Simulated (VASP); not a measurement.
Data:

```
CELL_PARAMETERS angstrom
      0.00000     2.96812     2.96812
      2.96812     0.00000     2.96812
      2.96812     2.96812     0.00000
ATOMIC_POSITIONS crystal
  Hg 0.00000 0.00000 0.00000
  S  0.25000 0.25000 0.25000
```

These are r2SCAN meta-GGA, VASP's PBE PAW potentials (set 64) (plane waves; VASP) values and carry that method's errors. Run with 400 eV cut-off, 10×10×10 Γ-centred mesh, first-order Methfessel-Paxton smearing of 0.10 eV, potentials Hg S.

Unless said otherwise, spin-orbit coupling is left out, though it shifts the bands of the heavy elements here.

Problem. Predict the energy per atom (σ→0), band gap (on the k-mesh) with the smallest direct gap where there is one.

Solution. 
band gap (on the k-mesh): none (metal, semimetal or under 0.01 eV)
energy per atom (σ→0): -28.871 eV/atom

The structure comes from a computed database's HgS entry (F-43m); how it stands against other phases isn't given here. It was relaxed first. The start is the result of an earlier pass.
